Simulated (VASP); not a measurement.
A convergence study with VASP on ZrN (rock salt): one setting is varied, all else stays as given below, so the limit is that of these other settings. The cell's lengths are 1 % over those of the tabulated start and one atom is moved, so it is off equilibrium.

```
ZrN
1.0
    0.00000     2.31290     2.31290
    2.31290     0.00000     2.31290
    2.31290     2.31290     0.00000
Zr N
1 1
Direct
  0.00000   0.00000   0.00000
  0.48690   0.51310   0.51310
```

Level of theory: PBE GGA, VASP's PBE PAW potentials (set 64) (plane waves; VASP). The tightest run used: 1000 eV cut-off, 15×15×15 Γ-centred mesh, first-order Methfessel-Paxton smearing of 0.10 eV, potentials Zr_sv N.

Task: The settings run are ENCUT = 250; ENCUT = 300; ENCUT = 350; ENCUT = 400; ENCUT = 450; ENCUT = 500; ENCUT = 550; ENCUT = 600; ENCUT = 650; ENCUT = 700; ENCUT = 750; ENCUT = 800; ENCUT = 850; ENCUT = 1000. From which on does the stress (every component) stay within 0.5 GPa of the tightest run?

Result: From ENCUT = 500 on: it is off by 0.16 there and by no more than 0.5 in any finer run, while ENCUT = 450 is off by 0.75.
```tsv
setting	E (eV/atom)	pressure (GPa)	plane waves	difference judged (GPa)
ENCUT = 250	-10.2104	-38.56	229	34.50
ENCUT = 300	-10.1723	-21.59	303	17.51
ENCUT = 350	-10.1646	-12.61	378	8.54
ENCUT = 400	-10.1755	-7.06	463	2.99
ENCUT = 450	-10.1747	-4.84	548	0.75
ENCUT = 500	-10.1736	-4.25	639	0.16
ENCUT = 550	-10.1735	-4.26	745	0.17
ENCUT = 600	-10.1744	-4.32	869	0.23
ENCUT = 650	-10.1753	-4.33	948	0.24
ENCUT = 700	-10.1761	-4.29	1055	0.20
ENCUT = 750	-10.1766	-4.25	1185	0.16
ENCUT = 800	-10.1769	-4.20	1295	0.11
ENCUT = 850	-10.1769	-4.15	1411	0.06
ENCUT = 1000	-10.1769	-4.09	1808	0.00
```

Left out are rungs that failed or repeat a setting and relaxations that didn't move; long series are thinned to 24 rows.

The compound is ZrN in the rock salt structure. The cell was not relaxed at this level, it is distorted from the ideal structure. The electron count is odd and the run is not spin-polarised, which forces a metal.
